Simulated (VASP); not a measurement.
These are optB88-vdW, VASP's PBE PAW potentials (set 64) (plane waves; VASP) values and carry that method's errors.

VASP input:

**POSCAR**
```
HgS
1
    0.0000000000     3.0540439936     3.0540439936
    3.0540439936     0.0000000000     3.0540439936
    3.0540439936     3.0540439936     0.0000000000
Hg S
1 1
Direct
  0.0000000000   0.0000000000   0.0000000000
  0.2500000000   0.2500000000   0.2500000000
```

### INCAR
```
SYSTEM = HgS
PREC = Accurate
ENCUT = 520
EDIFF = 1E-7
NELM = 100
ALGO = Normal
LREAL = .FALSE.
LASPH = .TRUE.
ISMEAR = 1
SIGMA = 0.1
GGA = BO
PARAM1 = 0.1833333333
PARAM2 = 0.22
LUSE_VDW = .TRUE.
AGGAC = 0.0
LMAXMIX = 6
LWAVE = .FALSE.
LCHARG = .FALSE.
ISIF = 2
```

**KPOINTS**
```
Automatic mesh
0
Gamma
11 11 11
0 0 0
```

POTCAR, in this order: Hg S (PBE.64 set). Program: vasp_std.

The resulting files:

**OSZICAR**
```
       N       E                     dE             d eps       ncg     rms          rms(c)
DAV:   1     0.117579559886E+03    0.11758E+03   -0.87166E+03  1472   0.123E+03
DAV:   2     0.478055724464E+01   -0.11280E+03   -0.10628E+03  1631   0.279E+02
DAV:   3    -0.648195217219E+00   -0.54288E+01   -0.53919E+01  1746   0.626E+01
DAV:   4    -0.695012672693E+00   -0.46817E-01   -0.46800E-01  1611   0.602E+00
DAV:   5    -0.695711093710E+00   -0.69842E-03   -0.69841E-03  1766   0.741E-01    0.784E+00
DAV:   6    -0.232200577729E+00    0.46351E+00   -0.10171E+00  2164   0.150E+01    0.621E+00
DAV:   7    -0.231460378794E+00    0.74020E-03   -0.15655E-01  1486   0.329E+00    0.327E+00
DAV:   8    -0.229667912653E+00    0.17925E-02   -0.15507E-02  1626   0.176E+00    0.234E-01
DAV:   9    -0.229227486674E+00    0.44043E-03   -0.20696E-03  1656   0.712E-01    0.718E-02
DAV:  10    -0.229290557910E+00   -0.63071E-04   -0.23326E-04  1531   0.144E-01    0.603E-02
DAV:  11    -0.229298235773E+00   -0.76779E-05   -0.15397E-05  1737   0.510E-02    0.428E-02
DAV:  12    -0.229303814066E+00   -0.55783E-05   -0.88581E-06  1491   0.286E-02    0.435E-03
DAV:  13    -0.229303826903E+00   -0.12837E-07   -0.26019E-07  1781   0.432E-03
   1 F= -.22930383E+00 E0= -.22935201E+00  d E =0.144553E-03
```

### OUTCAR
```
------------------------ aborting loop because EDIFF is reached ----------------------------------------
  FORCE on cell =-STRESS in cart. coord.  units (eV):
  Direction    XX          YY          ZZ          XY          YZ          ZX
  --------------------------------------------------------------------------------------
  Total       -0.9508988     -0.9508988     -0.9508988      0.0000000      0.0000000     -0.0000000
  in kB      -26.7416994    -26.7416994    -26.7416994      0.0000000      0.0000000     -0.0000000
  external PRESSURE =     -26.7416994 kB  Pullay stress =       0.0000000 kB
  volume of cell :       56.97
      direct lattice vectors                 reciprocal lattice vectors
     0.000000000  3.054043994  3.054043994    -0.163717353  0.163717353  0.163717353
     3.054043994  0.000000000  3.054043994     0.163717353 -0.163717353  0.163717353
     3.054043994  3.054043994  0.000000000     0.163717353  0.163717353 -0.163717353
  FREE ENERGIE OF THE ION-ELECTRON SYSTEM (eV)
  ---------------------------------------------------
  free  energy   TOTEN  =        -0.2293038269 eV

  energy  without entropy=       -0.2294483803  energy(sigma->0) =       -0.22935201
```
(Selected blocks of OUTCAR.)

The compound is HgS in the zinc blende structure, metacinnabar; cinnabar is the stable form. This cell is one point of a volume scan, at 1.06 of the reference volume.
